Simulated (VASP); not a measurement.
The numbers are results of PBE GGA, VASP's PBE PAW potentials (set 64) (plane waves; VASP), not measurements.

Input for VASP

### INCAR
```
! general
SYSTEM  =  InAs
PREC    =  Normal
ENCUT   =  500   ! plane-wave cut-off (eV)
LREAL   =  .FALSE.   ! projection in real space or not
LASPH   =  .TRUE.

! electronic loop
EDIFF   =  1E-8   ! SCF stop (eV)
NELM    =  100
ALGO    =  Normal   ! blocked Davidson

! smearing
ISMEAR  =  0
SIGMA   =  0.01

! functional
GGA     =  PE   ! PBE

! output
LWAVE   =  .TRUE.
LCHARG  =  .FALSE.
```

File POSCAR:
```
InAs
1
    0.0000000000     2.9890490000     2.9890490000
    2.9890490000     0.0000000000     2.9890490000
    2.9890490000     2.9890490000     0.0000000000
In As
1 1
Direct
  0.0000000000   0.0000000000   0.0000000000
  0.2500000000   0.2500000000   0.2500000000
```

**KPOINTS**
```
Automatic mesh
0
Gamma
4 4 4
0 0 0
```

POTCAR, in this order: In_d_GW As_GW (PBE.64 set). Program: vasp_std.

Output

**OSZICAR**
```
       N       E                     dE             d eps       ncg     rms          rms(c)
DAV:   1     0.131025235652E+03    0.13103E+03   -0.74445E+03   264   0.507E+03
DAV:   2     0.427493959930E+01   -0.12675E+03   -0.12045E+03   392   0.851E+02
DAV:   3    -0.721554658563E+01   -0.11490E+02   -0.11440E+02   366   0.159E+02
DAV:   4    -0.778878837594E+01   -0.57324E+00   -0.57291E+00   357   0.313E+01
DAV:   5    -0.780133150357E+01   -0.12543E-01   -0.12542E-01   328   0.568E+00    0.631E+00
DAV:   6    -0.750513104644E+01    0.29620E+00   -0.51441E-01   366   0.568E+01    0.350E+00
DAV:   7    -0.747893391207E+01    0.26197E-01   -0.22736E-01   345   0.121E+01    0.136E+00
DAV:   8    -0.748042028330E+01   -0.14864E-02   -0.23147E-02   326   0.100E+01    0.302E-01
DAV:   9    -0.748077452416E+01   -0.35424E-03   -0.25300E-03   331   0.385E+00    0.540E-02
DAV:  10    -0.748087022549E+01   -0.95701E-04   -0.32320E-04   350   0.371E-01    0.283E-02
DAV:  11    -0.748093038869E+01   -0.60163E-04   -0.77057E-05   264   0.120E-01    0.240E-02
DAV:  12    -0.748092913932E+01    0.12494E-05   -0.42096E-06   384   0.283E-02    0.738E-03
DAV:  13    -0.748092907497E+01    0.64357E-07   -0.73851E-07   276   0.343E-02    0.151E-03
DAV:  14    -0.748092918780E+01   -0.11284E-06   -0.90924E-08   328   0.824E-03    0.267E-04
DAV:  15    -0.748092922881E+01   -0.41005E-07   -0.46791E-09   179   0.153E-03    0.251E-04
DAV:  16    -0.748092924564E+01   -0.16831E-07   -0.15877E-09   154   0.124E-03    0.439E-05
DAV:  17    -0.748092924751E+01   -0.18674E-08   -0.89428E-10   139   0.760E-04
   1 F= -.74809292E+01 E0= -.74808087E+01  d E =-.241035E-03
```

OUTCAR:
```
------------------------ aborting loop because EDIFF is reached ----------------------------------------
  FORCE on cell =-STRESS in cart. coord.  units (eV):
  Direction    XX          YY          ZZ          XY          YZ          ZX
  --------------------------------------------------------------------------------------
  Total        2.3456870      2.3456870      2.3456870      0.0000000      0.0000000     -0.0000000
  in kB       70.3641651     70.3641651     70.3641651      0.0000000      0.0000000     -0.0000000
  external PRESSURE =      70.3641651 kB  Pullay stress =       0.0000000 kB
  volume of cell :       53.41
      direct lattice vectors                 reciprocal lattice vectors
     0.000000000  2.989049000  2.989049000    -0.167277285  0.167277285  0.167277285
     2.989049000  0.000000000  2.989049000     0.167277285 -0.167277285  0.167277285
     2.989049000  2.989049000  0.000000000     0.167277285  0.167277285 -0.167277285
  FREE ENERGIE OF THE ION-ELECTRON SYSTEM (eV)
  ---------------------------------------------------
  free  energy   TOTEN  =        -7.4809292475 eV

  energy  without entropy=       -7.4806882126  energy(sigma->0) =       -7.48080873
```
(Selected blocks of OUTCAR.)

### OUTCAR
```
 val. band max:        3.8512633967   @ k =   0.0000   0.0000   0.0000

 cond. band min:       4.8624609579   @ k =   0.5000   0.0000   0.0000


 Fermi energy:         3.8543080404

 k-point     1 :       0.0000    0.0000    0.0000
  band No.  band energies     occupation
      1     -10.6666      2.00000
      2     -10.6666      2.00000
      3     -10.6666      2.00000
      4     -10.5278      2.00000
      5     -10.5278      2.00000
      6      -8.2408      2.00000
      7       3.8126      2.00000
      8       3.8513      1.33339
      9       3.8513      1.33339
     10       3.8513      1.33322
     11       7.7445      0.00000
     12       7.7445      0.00000
     13       7.7445      0.00000

 k-point     2 :       0.2500    0.0000    0.0000
  band No.  band energies     occupation
      1     -10.7403      2.00000
      2     -10.6459      2.00000
      3     -10.6459      2.00000
      4     -10.5265      2.00000
      5     -10.5265      2.00000
      6      -7.5976      2.00000
      7       0.0762      2.00000
      8       3.2449      2.00000
      9       3.2449      2.00000
     10       5.1647      0.00000
     11       8.4835      0.00000
     12       8.4835      0.00000
     13       9.1093      0.00000

 k-point     3 :       0.5000    0.0000    0.0000
  band No.  band energies     occupation
      1     -10.8046      2.00000
      2     -10.6315      2.00000
      3     -10.6315      2.00000
      4     -10.5185      2.00000
      5     -10.5185      2.00000
      6      -6.6581      2.00000
      7      -2.1122      2.00000
      8       2.8059      2.00000
      9       2.8059      2.00000
     10       4.8625      0.00000
     11       8.5207      0.00000
     12       8.5207      0.00000
     13      10.7276      0.00000

 k-point     4 :       0.2500    0.2500    0.0000
  band No.  band energies     occupation
      1     -10.7795      2.00000
      2     -10.6218      2.00000
      3     -10.6218      2.00000
...
```

Unless said otherwise, spin-orbit coupling is left out, though it shifts the bands of the heavy elements here.

The compound is InAs in the zinc blende structure. This cell is one point of a volume scan, at 0.96 of the reference volume. PBE leaves it without a gap, though real InAs is a semiconductor: the threefold level at Γ (bands 8 to 10) is only partly filled, so the difference between the printed "val. band max" and "cond. band min" is not a band gap. The k-mesh is coarse (spacing up to 0.46 per Å, 2π included), so the numbers may not be converged in it.
